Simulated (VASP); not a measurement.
# ZnSb (P1) in VASP: single point with revPBE

Aim: the single point of ZnSb with revPBE.

Everything below comes from runs of VASP 6.6.1. Logs are shortened: lines on timing, memory, paths and dates and some standing lists are left out, and cuts for length are marked.

## Step 1: The cell of the first run

The typed cell holds 16 atoms: a = 6.163 Å, b = 7.739 Å, c = 8.073 Å, α = 91.93°, β = 89.48°, γ = 90.34°.

## Step 2: Single point, revPBE

The input, INCAR:

```
SYSTEM = ZnSb
PREC = Accurate
ENCUT = 520
EDIFF = 1E-6
ISMEAR = -1
SIGMA = 0.1
LREAL = Auto
LASPH = .True.
NELM = 100
ALGO = Normal
ISIF = 2
LWAVE = .False.
LCHARG = .False.
GGA = RE
NBANDS = 82
```

The input, KPOINTS:

```
Automatic mesh
0
Gamma
  3 3 3
  0 0.5 0.5
```

The input, POSCAR:

```
ZnSb
1.0
    6.1628300000     -0.0181260000      0.0280730000
   -0.0225660000      7.7382630000     -0.1301640000
    0.0366380000     -0.1364530000      8.0721350000
Zn Sb
8 8
Direct
    0.4538570000      0.1331130000      0.9325020000
    0.0092310000      0.8821690000      0.3669120000
    0.9577930000      0.3648990000      0.1617890000
    0.5445440000      0.5929130000      0.6573860000
    0.5423630000      0.8982930000      0.1287040000
    0.9670120000      0.0631900000      0.6863650000
    0.1050810000      0.6529420000      0.8797860000
    0.4400360000      0.3934460000      0.3718360000
    0.0803560000      0.0457200000      0.1277260000
    0.3454020000      0.9260530000      0.6341460000
    0.5951290000      0.4436470000      0.8748720000
    0.8402740000      0.6141180000      0.3838370000
    0.8744580000      0.9424950000      0.8924710000
    0.6322830000      0.0767630000      0.4098110000
    0.3506470000      0.5859400000      0.0811950000
    0.1567310000      0.3819220000      0.5691900000
```

Potentials or basis: VASP PAW PBE potentials, release 64 (Zn, Sb).

Started as:

```
$ cat potpaw_PBE.64/Zn/POTCAR potpaw_PBE.64/Sb/POTCAR > POTCAR
$ mpirun -np 1 vasp_std > vasp.out
```

OUTCAR:

```text
SYSTEM = ZnSb
   PREC = Accurate
   ENCUT = 520
   EDIFF = 1E-6
   ISMEAR = -1
   LREAL = Auto
   LASPH = .True.
   NELM = 100
   ISIF = 2
   GGA = RE

 ion  position               nearest neighbor table
   1  0.454  0.133  0.933-   5 2.52  11 2.61   9 2.87  10 2.93  13 3.00
   2  0.009  0.882  0.367-  12 2.32   9 2.38  14 2.79   6 2.90  10 3.01
   3  0.958  0.365  0.162-   9 2.59  12 2.69  15 3.03  11 3.31
   4  0.545  0.593  0.657-  11 2.16   8 2.81  12 2.86  10 2.87  16 2.97
   5  0.542  0.898  0.129-   1 2.52  14 2.68  15 2.70  13 2.81   9 3.07
   6  0.967  0.063  0.686-  13 2.01  10 2.59   2 2.90  16 2.91  14 3.06
   7  0.105  0.653  0.880-  15 2.31  13 2.66  16 3.23  10 3.28
   8  0.440  0.393  0.372-  16 2.36  14 2.76   4 2.81  15 2.88  12 2.99
   9  0.080  0.046  0.128-   2 2.38  13 2.41   3 2.59   1 2.87   5 3.07  14 3.57
  10  0.345  0.926  0.634-   6 2.59  14 2.80   4 2.87   1 2.93   2 3.01   7 3.28  13 3.56  16 3.78

  11  0.595  0.444  0.875-   4 2.16  15 2.47   1 2.61   3 3.31  16 3.69
  12  0.840  0.614  0.384-   2 2.32   3 2.69   4 2.86   8 2.99  16 3.09
  13  0.874  0.942  0.892-   6 2.01   9 2.41   7 2.66   5 2.81   1 3.00  10 3.56
  14  0.632  0.077  0.410-   5 2.68   8 2.76   2 2.79  10 2.80   6 3.06   9 3.57
  15  0.351  0.586  0.081-   7 2.31  11 2.47   5 2.70   8 2.88   3 3.03
  16  0.157  0.382  0.569-   8 2.36   6 2.91   4 2.97  12 3.09   7 3.23  11 3.69  10 3.78

  LATTYP: Found a triclinic cell.
 ALAT       =     9.8647746989
 B/A-ratio  =     0.6247401266
 C/A-ratio  =     1.1144454754
 COS(alpha) =     0.0025369547
 COS(beta)  =     0.5344595185
 COS(gamma) =     0.6200853945

  Lattice vectors:

 A1 = (  -6.1402640000,  -7.7201370000,   0.1020910000)
 A2 = (  -6.1628300000,   0.0181260000,  -0.0280730000)
 A3 = (  -0.0140720000,  -7.6018100000,  -7.9419710000)

Analysis of symmetry for initial positions (statically):
=====================================================================
 Subroutine PRICEL returns:
 Original cell was already a primitive cell.

 Routine SETGRP: Setting up the symmetry group for a
 triclinic supercell.

 Subroutine GETGRP returns: Found  1 space group operations
 (whereof  1 operations were pure point group operations)
 out of a pool of  2 trial point group operations.

The static configuration has the point symmetry C_1 .

Analysis of symmetry for dynamics (positions and initial velocities):
=====================================================================
 Subroutine PRICEL returns:
 Original cell was already a primitive cell.

 Routine SETGRP: Setting up the symmetry group for a
 triclinic supercell.

 Subroutine GETGRP returns: Found  1 space group operations
 (whereof  1 operations were pure point group operations)
 out of a pool of  2 trial point group operations.

The dynamic configuration has the point symmetry C_1 .

 Subroutine INISYM returns: Found  1 space group operations
 (whereof  1 operations are pure point group operations),
 and found     1 'primitive' translations

----------------------------------------------------------------------------------------

                                     Primitive cell

  volume of cell :     384.8363

  direct lattice vectors                    reciprocal lattice vectors
     6.162830000 -0.018126000  0.028073000     0.162267791  0.000460941 -0.000728713
    -0.022566000  7.738263000 -0.130164000     0.000370248  0.129265775  0.002183454
     0.036638000 -0.136453000  8.072135000    -0.000558359  0.002082821  0.123920706

  length of vectors
     6.162920594  7.739390554  8.073371367     0.162270082  0.129284744  0.123939466

  position of ions in fractional coordinates (direct lattice)
     0.453857000  0.133113000  0.932502000
     0.009231000  0.882169000  0.366912000
     0.957793000  0.364899000  0.161789000
     0.544544000  0.592913000  0.657386000
     0.542363000  0.898293000  0.128704000
     0.967012000  0.063190000  0.686365000
[... 8 lines left out ...]
     0.350647000  0.585940000  0.081195000
     0.156731000  0.381922000  0.569190000

  ion indices of the primitive-cell ions
   primitive index   ion index
                 1           1
                 2           2
                 3           3
                 4           4
                 5           5
                 6           6
[... 8 lines left out ...]
                15          15
                16          16

----------------------------------------------------------------------------------------

 KPOINTS: Automatic mesh

Automatic generation of k-mesh.
 Grid dimensions read from file:
 generate k-points for:    3    3    3

 Generating k-lattice:

  Cartesian coordinates                     Fractional coordinates (reciprocal lattice)
     0.054089264  0.000153647 -0.000242904     0.333333333 -0.000000000  0.000000000
     0.000123416  0.043088592  0.000727818    -0.000000000  0.333333333  0.000000000
    -0.000186120  0.000694274  0.041306902     0.000000000  0.000000000  0.333333333

  Length of vectors
     0.054090027  0.043094915  0.041313155

  Shift w.r.t. Gamma in fractional coordinates (k-lattice)
     0.000000000  0.500000000  0.500000000

 Subroutine IBZKPT returns following result:
 ===========================================

 Found     14 irreducible k-points:

 Following reciprocal coordinates:
            Coordinates               Weight
  0.000000  0.166667  0.166667      2.000000
  0.333333  0.166667  0.166667      2.000000
 -0.333333  0.166667  0.166667      2.000000
 -0.000000  0.500000  0.166667      2.000000
  0.333333  0.500000  0.166667      2.000000
 -0.333333  0.500000  0.166667      2.000000
  0.000000 -0.166667  0.166667      2.000000
  0.333333 -0.166667  0.166667      2.000000
 -0.333333 -0.166667  0.166667      2.000000
  0.000000  0.166667  0.500000      2.000000
  0.333333  0.166667  0.500000      2.000000
 -0.333333  0.166667  0.500000      2.000000
  0.000000  0.500000  0.500000      1.000000
  0.333333  0.500000  0.500000      2.000000
   k-points           NKPTS =     14   k-points in BZ     NKDIM =     14   number of bands    NBANDS=     82
   number of dos      NEDOS =    301   number of ions     NIONS =     16
   total plane-waves  NPLWV = 172800
   dimension x,y,z NGX =    48 NGY =   60 NGZ =   60
   dimension x,y,z NGXF=    96 NGYF=  120 NGZF=  120
   ions per type =               8   8
   NGX,Y,Z   is equivalent  to a cutoff of  12.95, 12.89, 12.36 a.u.
   NGXF,Y,Z  is equivalent  to a cutoff of  25.90, 25.78, 24.71 a.u.
 SYSTEM =  ZnSb
   PREC   = accura    normal or accurate (medium, high low for compatibility)
   ISTART =      0    job   : 0-new  1-cont  2-samecut
   ICHARG =      2    charge: 1-file 2-atom 10-const
   ISPIN  =      1    spin polarized calculation?
   LNONCOLLINEAR =      F non collinear calculations
   LSORBIT =      F    spin-orbit coupling
   LASPH  =      T    aspherical Exc in radial PAW
   ENCUT  =  520.0 eV  38.22 Ry    6.18 a.u.  11.46 14.39 15.01*2*pi/ulx,y,z
   NELM   =    100;   NELMIN=  2; NELMDL= -5     # of ELM steps
   EDIFF  = 0.1E-05   stopping-criterion for ELM
   LREAL  =      T    real-space projection
   EDIFFG = 0.1E-04   stopping-criterion for IOM
   NSW    =      0    number of steps for IOM
   IBRION =     -1    ionic relax: 0-MD 1-quasi-New 2-CG
   NFREE  =      0    steps in history (QN), initial steepest desc. (CG)
   ISIF   =      2    stress and relaxation
   ISYM   =      2    0-nonsym 1-usesym 2-fastsym
   POTIM  = 0.5000    time-step for ionic-motion
   TEBEG  =    0.0;   TEEND  =   0.0 temperature during run
   PSTRESS=    0.0 pullay stress
   NELECT =     136.0000    total number of electrons
   NUPDOWN=      -1.0000    fix difference up-down
   EMIN   =  10.00;   EMAX   =-10.00  energy-range for DOS
   EFERMI =   0.00;   METHOD = LEGACY
   ISMEAR =    -1;   SIGMA  =   0.10  broadening in eV -4-tet -1-fermi 0-gaus
   EFERMI_NEDOS =   21; number of points for ismear=-14 and -15
   IALGO  =     38    algorithm
   IMIX   =      4    mixing-type and parameters
     AMIX     =   0.40;   BMIX     =  1.00
     AMIX_MAG =   1.60;   BMIX_MAG =  1.00
  volume/ion in A,a.u.               =      24.05       162.31
  Fermi-wavevector in a.u.,A,eV,Ry     =   1.157433  2.187231 18.227053  1.339651
  Thomas-Fermi vector in A             =   2.294044
   LORBIT       =      0    0 simple, 1 ext, 2 COOP (PROOUT), +10 PAW based schemes
   GGA     = RE    functional components
   LHFCALC =     F    Hartree Fock is set to
   AEXX    =    0.0000 exact exchange contribution
   IVDW    =     0    specifies the selected vdW correction
   LEPSILON=     F    determine dielectric tensor
   LRPA    =     F    only Hartree local field effects (RPA)
 non-spin polarized calculation
  energy-cutoff  :      520.00
  volume of cell :      384.84
 maximum number of plane-waves:     10388
 NGX is ok and might be reduce to    48
   NGX = 23   NGY = 29   NGZ = 31

 number of electron     135.9999946 magnetization

 Free energy of the ion-electron system (eV)
  ---------------------------------------------------
  ext. energy  EPLUGINS =         0.00000000
  ---------------------------------------------------
  free energy    TOTEN  =       -29.00468330 eV

  energy without entropy =      -28.93548002  energy(sigma->0) =      -28.97008166

 E-fermi :   5.3003     XC(G=0):  -9.7432

 val. band max:        5.2679855149   @ k =   0.3333  -0.1667   0.1667
 cond. band min:       5.3533008926   @ k =   0.0000   0.1667   0.5000
 fundamental gap:      0.0853153777
 Fermi energy:         5.3003493335

 k-point     1 :       0.0000    0.1667    0.1667
  band No.  band energies     occupation
      1      -7.4949      2.00000
      2      -6.6317      2.00000
      3      -5.6849      2.00000
      4      -4.9532      2.00000
      5      -4.6985      2.00000
      6      -4.1298      2.00000
[... 72 lines left out ...]
     79       8.2126      0.00000
[... 1078 lines left out ...]
     79       8.3940      0.00000
     80       8.7248      0.00000
 [bands above 80 left out]

------------------------ aborting loop because EDIFF is reached ----------------------------------------

  FORCE on cell =-STRESS in cart. coord.  units (eV):
  Direction    XX          YY          ZZ          XY          YZ          ZX
  --------------------------------------------------------------------------------------
  -------------------------------------------------------------------------------------
  Total       24.6032512     24.2483209     48.5960787      2.3106374    -10.1755547     -4.4211101
  in kB      102.4299621    100.9522917    202.3185656      9.6198060    -42.3635751    -18.4062722
  external PRESSURE =     135.2336065 kB  Pullay stress =       0.0000000 kB

 VOLUME and BASIS-vectors are now :
 -----------------------------------------------------------------------------
  energy-cutoff  :      520.00
  volume of cell :      384.84
      direct lattice vectors                 reciprocal lattice vectors
     6.162830000 -0.018126000  0.028073000     0.162267791  0.000460941 -0.000728713
    -0.022566000  7.738263000 -0.130164000     0.000370248  0.129265775  0.002183454
     0.036638000 -0.136453000  8.072135000    -0.000558359  0.002082821  0.123920706

 POSITION                                       TOTAL-FORCE (eV/Angst)
 -----------------------------------------------------------------------------------
      2.82820      0.89459      7.52270        -0.312656     -0.172014     -0.576039
      0.05042      6.77622      2.84720         1.057771      1.303372      1.985758
      5.90041      2.78425      1.28537        -0.294338      0.660828     -0.128507
      3.36664      4.48854      5.24462        -1.071651      3.557092     -5.295370
      3.32694      6.92383      0.93722        -0.217089     -0.330672      0.255694
      5.98325      0.37780      5.55935         2.537613      5.862691     -9.844447
[... 8 lines left out ...]
      2.15073      4.51672      0.58899        -0.359326      0.985331      5.390657
      0.97814      2.87490      4.54927        -2.703835      0.729304      1.903681
 -----------------------------------------------------------------------------------
    total drift:                               -0.004148     -0.009426      0.012391

  FREE ENERGIE OF THE ION-ELECTRON SYSTEM (eV)
  ---------------------------------------------------
  free  energy   TOTEN  =       -29.0046832968 eV

  energy  without entropy=      -28.9354800212  energy(sigma->0) =      -28.97008166
```

It took 11 min on 1 thread of Intel Xeon Platinum 8259CL at 2.50GHz (Skylake/Cascade Lake), shared host; peak memory 0.58 GiB.

What came out:

| Quantity | Value |
| --- | --- |
| Free energy | -29.0047 eV |
| Pressure | 13.5 GPa |
| Largest force | 11.736 eV/Å |
| Band gap on the k mesh | 0.09 eV (least direct gap 0.29 eV) |

Forces on the atoms (eV/Å):
```
Zn  -0.313 -0.172 -0.576
Zn   1.058  1.303  1.986
Zn  -0.294  0.661 -0.129
Zn  -1.072  3.557 -5.295
Zn  -0.217 -0.331  0.256
Zn   2.538  5.863 -9.844
Zn  -2.306 -0.027 -2.576
Zn   1.838  0.237 -1.742
Sb   4.223  3.414  2.713
Sb   0.511 -0.921  0.006
Sb   4.580 -5.253  2.579
Sb  -1.178 -3.422  0.732
Sb  -6.701 -7.116  4.665
Sb   0.396  0.492 -0.068
Sb  -0.359  0.985  5.391
Sb  -2.704  0.729  1.904
```

Levels at points of the mesh, in eV from the valence-band top:
| k point | band 65 | band 66 | band 67 | band 68 | band 69 | band 70 | band 71 | band 72 |
| --- | --- | --- | --- | --- | --- | --- | --- | --- |
| (0.00, 0.50, 0.50) | -1.28 | -1.10 | -0.67 | -0.59 | 0.12 | 0.54 | 0.62 | 1.03 |

Caveat: the cell stands under pressure; the PAW data sets were made with another functional, which shifts forces and pressure a little; spin-orbit coupling is left out, which moves the levels of the heavy elements; a shifted mesh leaves out Γ, where band edges can lie. A k mesh can miss the band edges.
